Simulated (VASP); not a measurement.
# PbO (wurtzite type (invented)) (P6_3mc) in VASP: further runs, part 2 of 2

VASP 6.6.1. Earlier steps stand in the parts before.

## Step 4: Relaxation of cell and atoms, PBEsol

This run uses another cell than the first one, of 21.10 Å³/atom, 0.997 times its volume.

Contents of INCAR:

```
ALGO = Normal ; EDIFF = 1E-6
EDIFFG = -0.005 ; ENCUT = 600
GGA = PS ; IBRION = 2
ISIF = 3 ; ISMEAR = 0
LASPH = T ; LCHARG = F
LREAL = F ; LWAVE = F
NELM = 60 ; NSW = 100
PREC = Accurate ; SIGMA = 0.02
```

Contents of KPOINTS:

```
k-points
0
Gamma
  9 9 6
```

Contents of POSCAR:

```
PbO
1.0
    4.1486701077     -0.0000003411      0.0000000000
   -2.0743347585      3.5928538758      0.0000000000
    0.0000000000      0.0000000000      5.6632709163
Pb O
2 2
Direct
    0.3333333333      0.6666666667     -0.0189056271
    0.6666666667      0.3333333333      0.4810943729
    0.3333333333      0.6666666667      0.3939056271
    0.6666666667      0.3333333333      0.8939056271
```

Run with:

```console
$ cat potpaw_PBE.64/Pb_d/POTCAR potpaw_PBE.64/O/POTCAR > POTCAR
$ mpirun -np 1 vasp_std > vasp.out
```

Wall time 14 min (1 thread of Intel Xeon Platinum 8259CL at 2.50GHz (Skylake/Cascade Lake), shared host); peak memory 0.33 GiB.

Results (log left out):

```yaml
Free_energy: -22.1449 eV
Relaxed_volume: 21.03 Å³/atom
Relaxed_cell: a = 4.178 Å, b = 4.178 Å, c = 5.565 Å, α = 90.00°, β = 90.00°, γ = 120.00°
Space_group_after_relaxing_to_0.05_Å: P6_3mc (No. 186)
Energy_gained_by_relaxing: 0.5 meV/atom
Ionic_steps: 14
Pressure_after_relaxing: 0.0 GPa
Band_gap_on_the_k_mesh: 1.74 eV, indirect (least direct gap 1.92 eV)
```

Step by step:
| step | energy change (eV) | largest force (eV/Å) | pressure (GPa) | volume (Å³) |
| --- | --- | --- | --- | --- |
| 1 | 0.0000 | 0.0103 | 0.14 | 84.41 |
| 2 | -0.0003 | 0.0129 | -0.06 | 84.63 |
| 3 | -0.0004 | 0.0139 | -0.15 | 84.73 |
| 4 | -0.0006 | 0.0254 | -0.09 | 84.63 |
| 5 | -0.0008 | 0.0468 | 0.03 | 84.45 |
| 6 | -0.0010 | 0.0438 | 0.05 | 84.40 |
| 7 | -0.0015 | 0.0353 | 0.06 | 84.27 |
| 8 | -0.0018 | 0.0208 | 0.14 | 84.00 |
| 9 | -0.0019 | 0.0058 | -0.13 | 84.26 |
| 10 | -0.0020 | 0.0045 | -0.06 | 84.16 |
| 11 | -0.0020 | 0.0064 | -0.03 | 84.15 |
| 12 | -0.0020 | 0.0040 | -0.02 | 84.15 |
| 13 | -0.0020 | 0.0034 | -0.02 | 84.16 |
| 14 | -0.0020 | 0.0013 | -0.01 | 84.12 |

Final structure:
```cif
data_structure
_symmetry_space_group_name_H-M 'P 1'
_symmetry_Int_Tables_number 1
_cell_length_a 4.1777
_cell_length_b 4.1777
_cell_length_c 5.5653
_cell_angle_alpha 90.000
_cell_angle_beta 90.000
_cell_angle_gamma 120.000
_cell_volume 84.12
loop_
_atom_site_label
_atom_site_type_symbol
_atom_site_fract_x
_atom_site_fract_y
_atom_site_fract_z
_atom_site_occupancy
Pb1 Pb 0.33333 0.66667 0.97721 1
Pb2 Pb 0.66667 0.33333 0.47721 1
O1 O 0.33333 0.66667 0.39779 1
O2 O 0.66667 0.33333 0.89779 1
```

Levels at points of the mesh, in eV from the valence-band top:
| k point | band 18 | band 19 | band 20 | band 21 | band 22 | band 23 |
| --- | --- | --- | --- | --- | --- | --- |
| (0.00, 0.00, 0.00) | -2.29 | -2.29 | -2.27 | 3.75 | 4.59 | 4.59 |
| (0.00, 0.00, 0.50) | -2.66 | -1.65 | -1.65 | 3.50 | 3.50 | 4.69 |

Caveat: the PAW data sets were made with another functional, which shifts forces and pressure a little; spin-orbit coupling is left out, which moves the levels of the heavy elements. Expect the measured gap to be larger: semilocal functionals such as PBEsol lack the derivative discontinuity.

## Step 5: Relaxation of the atoms, PBEsol (strain zz of +0.005)

Contents of INCAR:

```
  PREC = Accurate
  ENCUT = 520
  EDIFF = 1E-7
  ISMEAR = 0
  SIGMA = 0.01
  LREAL = F
  LASPH = T
  NELM = 100
  ALGO = Normal
  ISIF = 2
  LWAVE = F
  LCHARG = F
  GGA = PS
  IBRION = 2
  NSW = 50
  EDIFFG = -0.002
```

Contents of KPOINTS:

```
regular mesh
0
Gamma
  6 6 4
```

Contents of POSCAR:

```
PbO
1.0
    4.1748512570     -0.0000003432      0.0000000000
   -2.0874253313      3.6155274172      0.0000000000
    0.0000000000      0.0000000000      5.6092856806
Pb O
2 2
Direct
    0.3333333333      0.6666666667     -0.0218594197
    0.6666666667      0.3333333333      0.4781405803
    0.3333333333      0.6666666667      0.3968594197
    0.6666666667      0.3333333333      0.8968594197
```

Run with:

```console
$ cat potpaw_PBE.64/Pb_d/POTCAR potpaw_PBE.64/O/POTCAR > POTCAR
$ mpirun -np 1 vasp_std > vasp.out
```

Run time: 1.9 min. Hardware: 1 thread of Intel Xeon Platinum 8259CL at 2.50GHz (Skylake/Cascade Lake), shared host; peak memory 0.22 GiB.

Results (log left out):

| Quantity | Value |
| --- | --- |
| Free energy | -22.1406 eV |
| Energy gained by relaxing | 0.1 meV/atom |
| Ionic steps | 4 |
| Pressure after relaxing | -0.3 GPa |
| Band gap on the k mesh | 1.79 eV, indirect (least direct gap 1.98 eV) |

Step by step:
| step | energy change (eV) | largest force (eV/Å) | pressure (GPa) |
| --- | --- | --- | --- |
| 1 | 0.0000 | 0.0283 | -0.39 |
| 2 | -0.0001 | 0.0197 | -0.36 |
| 3 | -0.0002 | 0.0055 | -0.32 |
| 4 | -0.0003 | 0.0004 | -0.30 |

Final structure:
```
Pb O
1.0
     4.17485    0.00000    0.00000
    -2.08743    3.61553    0.00000
     0.00000    0.00000    5.60929
Pb O
2 2
Direct
  0.33333 0.66667 0.97894
  0.66667 0.33333 0.47894
  0.33333 0.66667 0.39606
  0.66667 0.33333 0.89606
```

Levels at points of the mesh, in eV from the valence-band top:
```tsv
k point	band 16	band 17	band 18	band 19	band 20	band 21	band 22	band 23	band 24
(0.00, 0.00, 0.00)	-3.01	-3.01	-2.25	-2.25	-2.22	3.72	4.64	4.64	5.33
(0.50, 0.00, 0.00)	-3.83	-3.07	-2.67	-1.02	-0.87	2.06	3.41	4.75	5.28
(0.00, 0.00, 0.50)	-2.61	-2.61	-2.61	-1.65	-1.65	3.50	3.50	4.75	4.75
(0.50, 0.00, 0.50)	-3.25	-2.73	-2.73	-0.71	-0.71	1.79	1.79	4.71	4.71
```

Caveat: the cell differs from its parent crystal (strain zz of +0.005); the PAW data sets were made with another functional, which shifts forces and pressure a little; spin-orbit coupling is left out, which moves the levels of the heavy elements. A k mesh can miss the band edges.

## Step 6: Summary

```tsv
task	cell	k mesh	cutoff (eV)	smearing	gap on the mesh (eV)	pressure (GPa)	largest force (eV/Å)
single point	a = 4.175, b = 4.175, c = 5.609 Å, angles 90.0, 90.0, 120.0°, 4 atoms	6 × 6 × 4	520	gaussian 0.01 eV	1.80	-0.3	0.01
single point	a = 4.171, b = 4.171, c = 5.595 Å, angles 90.0, 90.0, 120.0°, 4 atoms	9 × 9 × 6	520	gaussian 0.02 eV	1.77	0.0	0.02
relaxation of cell and atoms	relaxed from a = 4.149, b = 4.149, c = 5.663 Å, angles 90.0, 90.0, 120.0°, 4 atoms	9 × 9 × 6	600	gaussian 0.02 eV	1.74	0.0	-
relaxation of the atoms	atoms relaxed from a = 4.175, b = 4.175, c = 5.609 Å, angles 90.0, 90.0, 120.0°, 4 atoms	6 × 6 × 4	520	gaussian 0.01 eV	1.79	-0.3	-
```

Alike in all rows: level PBEsol; potentials or basis VASP PAW PBE potentials, release 64 (Pb_d, O); no spin polarisation.

Caveats: the PAW data sets were made with another functional, which shifts forces and pressure a little; spin-orbit coupling is left out, which moves the levels of the heavy elements.

Total energies depend on the potentials used, so only differences within one code and one set of settings carry meaning.
